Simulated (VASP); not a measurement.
A run of VASP 6.6.1:

File INCAR:

```
SYSTEM = AlPd5I2
PREC = Accurate
ENCUT = 520
EDIFF = 1E-7
ISMEAR = -1
SIGMA = 0.1
LREAL = .FALSE.
LASPH = .TRUE.
NELM = 100
ALGO = Fast
ISIF = 2
LWAVE = .FALSE.
LCHARG = .TRUE.
GGA = PE
LELF = .TRUE.
LVHAR = .TRUE.
NBANDS = 44
```

File KPOINTS:

```
Automatic mesh
0
G
  4 2 2
  0 0 0
```

The input POSCAR:

```
AlPd5I2
1.0
    3.9286060000      0.0000000000      0.0000000000
    1.8768610000      9.7583020000      0.0000000000
    0.0000000000      0.0000000000     11.5077290000
Pd I Al
5 2 1
Direct
    0.9826730152      0.0355310791      0.1016849632
    0.0497719384      0.9034716286      0.3053764127
    0.5872838723      0.8605943944      0.1181169630
    0.8815956861      0.2327438729      0.2488875955
    0.3780980949      0.2030904557      0.0699346500
    0.1695209909      0.6911389912      0.1625104310
    0.8284235350      0.3610492891      0.0336884888
    0.5349268561      0.0374823407      0.2741720803
```

Potentials or basis: VASP PAW PBE potentials, release 64 (Pd, I, Al).

The run is started by

```console
$ cat potpaw_PBE.64/Pd/POTCAR potpaw_PBE.64/I/POTCAR potpaw_PBE.64/Al/POTCAR > POTCAR
$ mpirun -np 1 vasp_std > vasp.out
```

Hardware: 1 thread of Intel(R) Xeon(R) Platinum 8488C (Sapphire Rapids), with other jobs on the host.

**Question.** How long does it take, and how much memory?

**Answer.** Run time: 5.5 min on 1 thread of Intel(R) Xeon(R) Platinum 8488C (Sapphire Rapids), on a shared host, peak memory 0.6 GiB. Counts: scf iterations 25, k points 12.
